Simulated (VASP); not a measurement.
VASP runs on Tl₃VSe₄ (space group I-43m) share one base input (LDA (Ceperley-Alder, Perdew-Zunger), plane waves, VASP's LDA PAW potentials (set 64)) and change the settings named in each case.

**INCAR**
```
SYSTEM = Tl3VSe4
PREC = Accurate; ENCUT = 300; LREAL = .FALSE.
LASPH = .TRUE.
EDIFF = 1E-6; NELM = 100; ALGO = Normal
LMAXMIX = 4
ISMEAR = -1; SIGMA = 0.01
ISIF = 2
LWAVE = .FALSE.; LCHARG = .FALSE.
```

KPOINTS:
```
Automatic mesh
0
Gamma
3 3 3
0 0 0
```

**POSCAR**
```
Tl3VSe4
6.7885480
 -0.5773502669   0.5773502669   0.5773502669
  0.5773502669  -0.5773502669   0.5773502669
  0.5773502669   0.5773502669  -0.5773502669
V Tl Se
1 3 4
Cart
  0.0000000000   0.0000000000   0.0000000000
  0.0000000000   0.0000000000   0.5773502669
  0.5773502669   0.0000000000   0.0000000000
  0.0000000000   0.5773502669   0.0000000000
  0.3832335602   0.3832335602   0.3832335602
 -0.1941167068   0.1941167068   0.1941167068
  0.1941167068   0.1941167068  -0.1941167068
  0.1941167068  -0.1941167068   0.1941167068
```

POTCAR, in this order: V_sv Tl_d Se (LDA.64 set). Program: vasp_std.

```
change                                                                                                                                                                                      E(σ→0) (eV/atom)  pressure (GPa)  largest force (eV/Å)
------------------------------------------------------------------------------------------------------------------------------------------------------------------------------------------  ----------------  --------------  --------------------
base run                                                                                                                                                                                             -4.8506           -3.44                 0.186
GGA = PS, POTCAR V_sv Tl_d Se (PBE.64 set)                                                                                                                                                           -4.5966           -1.88                 0.004
GGA_COMPAT = .FALSE., LNONCOLLINEAR = .TRUE., LSORBIT = .TRUE., MAGMOM = 0.0 0.0 0.0 0.0 0.0 0.0 0.0 0.0 0.0 0.0 0.0 0.0 0.0 0.0 0.0 0.0 0.0 0.0 0.0 0.0 0.0 0.0 0.0 0.0, program vasp_ncl           -4.9444           -3.56                 0.172
KPOINTS 7×7×7 Γ-centred mesh                                                                                                                                                                         -4.8474           -3.38                 0.190
LDAU = .TRUE., LDAUJ = 0 0 0, LDAUL = 2 -1 -1, LDAUTYPE = 2, LDAUU = 2.0 0 0                                                                                                                         -4.5856           -3.12                 0.070
```
 Energies of different potentials or functionals have different zeros.  Unless said otherwise, spin-orbit coupling is left out, though it shifts the bands of the heavy elements here. At 300 eV the pressure can carry a Pulay error.

Left out are runs that ran out of time, are held back, or changed the cell or the kind of run, fixed moments of cells without a moment, rows past the twelfth, gaps on odd meshes, pressures of charged cells and columns that move by less than the noise.

The structure comes from a computed database's Tl3VSe4 entry (I-43m); how it stands against other phases isn't given here. The cell was not relaxed at this level, forces remain on its atoms.
